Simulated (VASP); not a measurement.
Output of a VASP run:

OUTCAR:
```
 ion  position               nearest neighbor table
   1  0.250  0.250  0.250-   3 2.69   3 2.69   3 2.78   3 2.78   2 3.10   2 3.10   2 3.13   2 3.13
                             2 3.24   2 3.24
   2  0.750  0.750  0.750-   3 2.69   3 2.69   3 2.78   3 2.78   1 3.10   1 3.10   1 3.13   1 3.13
                             1 3.24   1 3.24
   3  0.988  0.012  0.012-   2 2.69   2 2.69   1 2.69   1 2.69   1 2.78   1 2.78   2 2.78   2 2.78
  LATTYP: Found a face centered orthorhombic cell.
 ALAT       =     6.1922640000
 B/A-ratio  =     1.0112979679
 C/A-ratio  =     1.0465790864
 Subroutine PRICEL returns:
 Original cell was already a primitive cell.
 Subroutine GETGRP returns: Found  4 space group operations
The static configuration has the point symmetry C_2v.
The dynamic configuration has the point symmetry C_2v.
 Subroutine INISYM returns: Found  4 space group operations
 Subroutine IBZKPT returns following result:
 Found     46 irreducible k-points:

 Following reciprocal coordinates:
            Coordinates               Weight
  0.000000  0.000000  0.000000      1.000000
  0.166667  0.000000  0.000000      8.000000
  0.333333  0.000000  0.000000      8.000000
  0.500000  0.000000  0.000000      4.000000
  0.166667  0.166667  0.000000      2.000000
  0.333333  0.166667 -0.000000      8.000000
  0.500000  0.166667  0.000000      8.000000
 -0.333333  0.166667  0.000000      8.000000
 -0.166667  0.166667 -0.000000      4.000000
  0.333333  0.333333  0.000000      2.000000
  0.500000  0.333333  0.000000      8.000000
 -0.333333  0.333333  0.000000      4.000000
  0.500000  0.500000  0.000000      1.000000
  0.166667  0.000000  0.166667      2.000000
  0.333333  0.000000  0.166667      8.000000
  0.500000  0.000000  0.166667      8.000000
 -0.333333  0.000000  0.166667      8.000000
 -0.166667  0.000000  0.166667      4.000000
  0.000000  0.166667  0.166667      2.000000
  0.333333  0.166667  0.166667      4.000000
  0.500000  0.166667  0.166667      8.000000
 -0.333333  0.166667  0.166667      8.000000
 -0.166667  0.166667  0.166667      8.000000
  0.500000  0.333333  0.166667      4.000000
 -0.333333  0.333333  0.166667      8.000000
 -0.166667  0.333333  0.166667      4.000000
  0.333333  0.500000  0.166667      4.000000
 -0.333333  0.500000  0.166667      2.000000
  0.333333 -0.333333  0.166667      8.000000
  0.500000 -0.333333  0.166667      2.000000
  0.333333 -0.166667  0.166667      4.000000
  0.333333  0.000000  0.333333      2.000000
  0.500000  0.000000  0.333333      8.000000
 -0.333333  0.000000  0.333333      4.000000
  0.500000  0.166667  0.333333      4.000000
 -0.333333  0.166667  0.333333      8.000000
 -0.166667  0.166667  0.333333      4.000000
  0.000000  0.333333  0.333333      2.000000
 -0.333333  0.333333  0.333333      4.000000
 -0.166667  0.333333  0.333333      8.000000
   k-points           NKPTS =     46   k-points in BZ     NKDIM =     46   number of bands    NBANDS=      8
   number of dos      NEDOS =    301   number of ions     NIONS =      3
   total plane-waves  NPLWV =  27000
   dimension x,y,z NGX =    30 NGY =   30 NGZ =   30
   dimension x,y,z NGXF=    60 NGYF=   60 NGZF=   60
   ions per type =               2   1
   PREC   = accura    normal or accurate (medium, high low for compatibility)
   ISTART =      0    job   : 0-new  1-cont  2-samecut
   ICHARG =      2    charge: 1-file 2-atom 10-const
   ISPIN  =      1    spin polarized calculation?
   LNONCOLLINEAR =      F non collinear calculations
   LSORBIT =      F    spin-orbit coupling
   INIWAV =      1    electr: 0-lowe 1-rand  2-diag
   ENCUT  =  400.0 eV  29.40 Ry    5.42 a.u.   7.31  7.35  7.18*2*pi/ulx,y,z
   NELM   =    100;   NELMIN=  2; NELMDL= -5     # of ELM steps
   EDIFF  = 0.1E-05   stopping-criterion for ELM
   LREAL  =      F    real-space projection
   NLSPLINE    = F    spline interpolate recip. space projectors
   LMAXMIX     =    2 max onsite mixed and CHGCAR
...
```

OSZICAR:
```
       N       E                     dE             d eps       ncg     rms          rms(c)
DAV:   1     0.277491072651E+01    0.27749E+01   -0.23684E+03   736   0.580E+02
DAV:   2    -0.916431705996E+01   -0.11939E+02   -0.11578E+02  1112   0.587E+01
DAV:   3    -0.941876436344E+01   -0.25445E+00   -0.23599E+00   944   0.933E+00
DAV:   4    -0.942118003995E+01   -0.24157E-02   -0.24157E-02  1208   0.783E-01
DAV:   5    -0.942118417734E+01   -0.41374E-05   -0.41374E-05  1008   0.237E-02    0.355E+00
DAV:   6    -0.892440442079E+01    0.49678E+00   -0.12287E+00   792   0.465E+00    0.201E+00
DAV:   7    -0.885379954563E+01    0.70605E-01   -0.40873E-01   984   0.287E+00    0.935E-01
DAV:   8    -0.885357415878E+01    0.22539E-03   -0.12504E-02   880   0.776E-01    0.224E-01
DAV:   9    -0.885348124567E+01    0.92913E-04   -0.37876E-04  1080   0.119E-01    0.161E-01
DAV:  10    -0.885355094789E+01   -0.69702E-04   -0.30468E-04   976   0.938E-02    0.746E-02
DAV:  11    -0.885354417411E+01    0.67738E-05   -0.13482E-05   888   0.203E-02    0.321E-02
DAV:  12    -0.885354346743E+01    0.70668E-06   -0.65050E-06   856   0.137E-02
   1 F= -.88535435E+01 E0= -.88533751E+01  d E =-.336694E-03
```

**OUTCAR**
```
------------------------ aborting loop because EDIFF is reached ----------------------------------------
  FORCE on cell =-STRESS in cart. coord.  units (eV):
  Direction    XX          YY          ZZ          XY          YZ          ZX
  --------------------------------------------------------------------------------------
  Total        0.8484480      1.2704973     -0.4223148      0.0000000      0.0000000      0.0000000
  in kB       21.6369593     32.3999791    -10.7697905      0.0000000      0.0000000      0.0000000
  external PRESSURE =      14.4223827 kB  Pullay stress =       0.0000000 kB
  volume of cell :       62.83
      direct lattice vectors                 reciprocal lattice vectors
     0.000000000  3.096132000  3.240347000    -0.159687676  0.161491823  0.154304462
     3.131112000  0.000000000  3.240347000     0.159687676 -0.161491823  0.154304462
     3.131112000  3.096132000  0.000000000     0.159687676  0.161491823 -0.154304462
  FREE ENERGIE OF THE ION-ELECTRON SYSTEM (eV)
  ---------------------------------------------------
  free  energy   TOTEN  =        -8.8535434674 eV

  energy  without entropy=       -8.8532067731  energy(sigma->0) =       -8.85337512
```
(Selected blocks of OUTCAR.)

### POSCAR
```
Mg2Si
1
    0.0000000000     3.0961320000     3.2403470000
    3.1311120000     0.0000000000     3.2403470000
    3.1311120000     3.0961320000     0.0000000000
Mg Si
2 1
Direct
  0.2500000000   0.2500000000   0.2500000000
  0.7500000000   0.7500000000   0.7500000000
 -0.0120330000   0.0120330000   0.0120330000
```

Task: Reconstruct the remaining input files.

Result: This is not unique; one that fits is the input of the run itself, PBE GGA, plane waves, VASP's PBE PAW potentials (set 64).

INCAR:
```
! general
SYSTEM=Mg2Si
PREC  =Accurate
ENCUT =400
LREAL =.FALSE.   ! projection in real space or not
LASPH =.TRUE.   ! aspherical one-centre terms

! electronic loop
EDIFF =1E-6   ! SCF stop (eV)
NELM  =100   ! most electronic steps
ALGO  =Normal   ! blocked Davidson

! smearing
ISMEAR=0   ! Gaussian
SIGMA =0.05

! functional
GGA   =PE

! ions
ISIF  =2   ! forces and stress, cell fixed

! output
LWAVE =.FALSE.
LCHARG=.FALSE.
```

**KPOINTS**
```
Automatic mesh
0
Gamma
6 6 6
0 0 0
```

POTCAR, in this order: Mg Si (PBE.64 set). Program: vasp_std.

The compound is Mg2Si in the antifluorite structure. The cell was not relaxed at this level, atoms are displaced from their ideal sites.
